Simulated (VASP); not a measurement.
Here is a VASP 6.6.1 calculation.

The input POSCAR:

```
MoSeS
1.0
    3.2176710955      0.0000000000      0.0000000000
   -1.6088355478      2.7865849097      0.0000000000
    0.0000000000      0.0000000000     24.7600000000
S Mo Se
1 1 1
Direct
    0.3333333333      0.6666666667      0.5616743389
    0.6666666667      0.3333333333      0.6229610194
    0.3333333333      0.6666666667      0.6911424796
```

File INCAR.step1:

```
SYSTEM = MoSeS
ALGO = Normal ; DIPOL = 0.5 0.5 0.625
EDIFF = 1E-5 ; ENCUT = 520
GGA = PE ; IDIPOL = 3
ISIF = 2 ; ISMEAR = 0
LASPH = .True. ; LDIPOL = .True.
LREAL = .False. ; LWAVE = .True.
NBANDS = 20 ; NELM = 100
PREC = Accurate ; SIGMA = 0.04
```

File INCAR.step2:

```
SYSTEM = MoSeS
ALGO = Normal ; DIPOL = 0.5 0.5 0.625
EDIFF = 1E-6 ; ENCUT = 520
GGA = PE ; HFSCREEN = 0.2079
IDIPOL = 3 ; ISIF = 2
ISMEAR = 0 ; ISTART = 1
LASPH = .True. ; LCHARG = .True.
LDIPOL = .True. ; LELF = .True.
LHFCALC = .True. ; LREAL = .False.
LVACPOTAV = .True. ; LVHAR = .True.
LWAVE = .False. ; NBANDS = 20
NELM = 100 ; PREC = Accurate
PRECFOCK = Normal ; SIGMA = 0.04
```

KPOINTS

```
k-points
0
Gamma
  6 6 1
  0 0 0
```

Potentials or basis: VASP PAW PBE potentials, release 64 (S, Mo_sv, Se).

Launch:

```sh
$ cat potpaw_PBE.64/S/POTCAR potpaw_PBE.64/Mo_sv/POTCAR potpaw_PBE.64/Se/POTCAR > POTCAR
$ cp INCAR.step1 INCAR
$ mpirun -np 1 vasp_std > vasp.out
$ cp INCAR.step2 INCAR
$ mpirun -np 1 vasp_std > vasp.out
```

(1) Estimate the band gap on the k mesh.

(2) Estimate the ionisation potential of the upper face.

Answers

(1) 2.11 eV, direct.

(2) 5.68 eV.

The HSE06 single point behind this (3 atoms in its input) took 18 min on one MPI rank of Intel Xeon Platinum 8559C (Emerald Rapids). The host was shared with other jobs, which can slow a run.
